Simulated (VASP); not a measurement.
These are vdW-DF2, VASP's PBE PAW potentials (set 64) (plane waves; VASP 6.6.1) values and carry that method's errors.

VASP input:

### POSCAR
```
MgSe
1
    0.0000000000     2.8303481311     2.8303481311
    2.8303481311     0.0000000000     2.8303481311
    2.8303481311     2.8303481311     0.0000000000
Mg Se
1 1
Direct
  0.0000000000   0.0000000000   0.0000000000
  0.5000000000   0.5000000000   0.5000000000
```

File KPOINTS:
```
Automatic mesh
0
Gamma
8 8 8
0 0 0
```

INCAR:
```
AGGAC=0.0
ALGO=Normal
EDIFF=1E-7
ENCUT=520
GGA=ML
ISIF=2
ISMEAR=0
LASPH=.True.
LCHARG=.False.
LMAXMIX=4
LREAL=.False.
LUSE_VDW=.True.
LWAVE=.False.
NELM=100
PREC=Accurate
SIGMA=0.05
SYSTEM=MgSe
ZAB_VDW=-1.8867
```

POTCAR, in this order: Mg Se (PBE.64 set). Program: vasp_std.

The resulting files:

**OSZICAR**
```
       N       E                     dE             d eps       ncg     rms          rms(c)
DAV:   1     0.288517572677E+02    0.28852E+02   -0.34406E+03   472   0.783E+02
DAV:   2    -0.312362862392E+01   -0.31975E+02   -0.30439E+02   624   0.991E+01
DAV:   3    -0.438928998748E+01   -0.12657E+01   -0.12657E+01   552   0.277E+01
DAV:   4    -0.439384867897E+01   -0.45587E-02   -0.45587E-02   720   0.196E+00
DAV:   5    -0.439385577058E+01   -0.70916E-05   -0.70916E-05   568   0.564E-02    0.293E+00
DAV:   6    -0.396463816394E+01    0.42922E+00   -0.12237E+00   504   0.522E+00    0.157E+00
DAV:   7    -0.393599198422E+01    0.28646E-01   -0.32703E-01   600   0.322E+00    0.910E-01
DAV:   8    -0.394468832647E+01   -0.86963E-02   -0.26373E-02   472   0.182E+00    0.267E-01
DAV:   9    -0.394455624624E+01    0.13208E-03   -0.27733E-04   688   0.119E-01    0.163E-01
DAV:  10    -0.394474286314E+01   -0.18662E-03   -0.81303E-04   480   0.267E-01    0.434E-02
DAV:  11    -0.394473060527E+01    0.12258E-04   -0.79608E-05   552   0.532E-02    0.174E-02
DAV:  12    -0.394473234591E+01   -0.17406E-05   -0.87360E-06   504   0.235E-02    0.119E-03
DAV:  13    -0.394473269424E+01   -0.34833E-06   -0.36211E-07   528   0.786E-03    0.914E-04
DAV:  14    -0.394473267419E+01    0.20045E-07   -0.24208E-08   280   0.165E-03
   1 F= -.39447327E+01 E0= -.39447327E+01  d E =-.116605E-11
```

OUTCAR:
```
------------------------ aborting loop because EDIFF is reached ----------------------------------------
  FORCE on cell =-STRESS in cart. coord.  units (eV):
  Direction    XX          YY          ZZ          XY          YZ          ZX
  --------------------------------------------------------------------------------------
  Total       -0.4219166     -0.4219166     -0.4219166      0.0000000      0.0000000     -0.0000000
  in kB      -14.9069113    -14.9069113    -14.9069113      0.0000000      0.0000000     -0.0000000
  external PRESSURE =     -14.9069113 kB  Pullay stress =       0.0000000 kB
  volume of cell :       45.35
      direct lattice vectors                 reciprocal lattice vectors
     0.000000000  2.830348131  2.830348131    -0.176656714  0.176656714  0.176656714
     2.830348131  0.000000000  2.830348131     0.176656714 -0.176656714  0.176656714
     2.830348131  2.830348131  0.000000000     0.176656714  0.176656714 -0.176656714
 POSITION                                       TOTAL-FORCE (eV/Angst)
 -----------------------------------------------------------------------------------
      0.00000      0.00000      0.00000         0.000000      0.000000     -0.000000
      2.83035      2.83035      2.83035        -0.000000     -0.000000      0.000000
 -----------------------------------------------------------------------------------
    total drift:                               -0.000000     -0.000000      0.000000
  FREE ENERGIE OF THE ION-ELECTRON SYSTEM (eV)
  ---------------------------------------------------
  free  energy   TOTEN  =        -3.9447326742 eV

  energy  without entropy=       -3.9447326742  energy(sigma->0) =       -3.94473267
```
(Selected blocks of OUTCAR.)

**OUTCAR**
```
 val. band max:        2.3700798943   @ k =   0.0000   0.0000   0.0000

 cond. band min:       3.9369341051   @ k =   0.5000   0.5000   0.0000


 Fermi energy:         2.5867010198

 k-point     1 :       0.0000    0.0000    0.0000
  band No.  band energies     occupation
      1     -10.0082      2.00000
      2       2.3701      2.00000
      3       2.3701      2.00000
      4       2.3701      2.00000
      5       4.3459      0.00000
      6      10.0911      0.00000
      7      10.0911      0.00000
      8      10.0911      0.00000

 k-point     2 :       0.1250    0.0000    0.0000
  band No.  band energies     occupation
      1      -9.9048      2.00000
      2       1.2592      2.00000
      3       2.2963      2.00000
      4       2.2963      2.00000
      5       5.3340      0.00000
      6       9.7335      0.00000
      7      10.2041      0.00000
      8      10.2041      0.00000

 k-point     3 :       0.2500    0.0000    0.0000
  band No.  band energies     occupation
      1      -9.6329      2.00000
      2      -0.2845      2.00000
      3       2.1335      2.00000
      4       2.1335      2.00000
      5       6.2646      0.00000
      6       9.4002      0.00000
      7       9.4002      0.00000
      8       9.7165      0.00000

 k-point     4 :       0.3750    0.0000    0.0000
  band No.  band energies     occupation
      1      -9.3204      2.00000
      2      -1.4429      2.00000
      3       1.9883      2.00000
      4       1.9883      2.00000
      5       6.4237      0.00000
      6       8.6916      0.00000
      7       8.6916      0.00000
      8       9.9526      0.00000

 k-point     5 :       0.5000    0.0000    0.0000
  band No.  band energies     occupation
      1      -9.1751      2.00000
      2      -1.8808      2.00000
      3       1.9324      2.00000
      4       1.9324      2.00000
      5       6.3986      0.00000
      6       8.4462      0.00000
      7       8.4462      0.00000
...
```

The compound is MgSe in the rock salt structure. This cell is one point of a volume scan, at 1.03 of the reference volume.
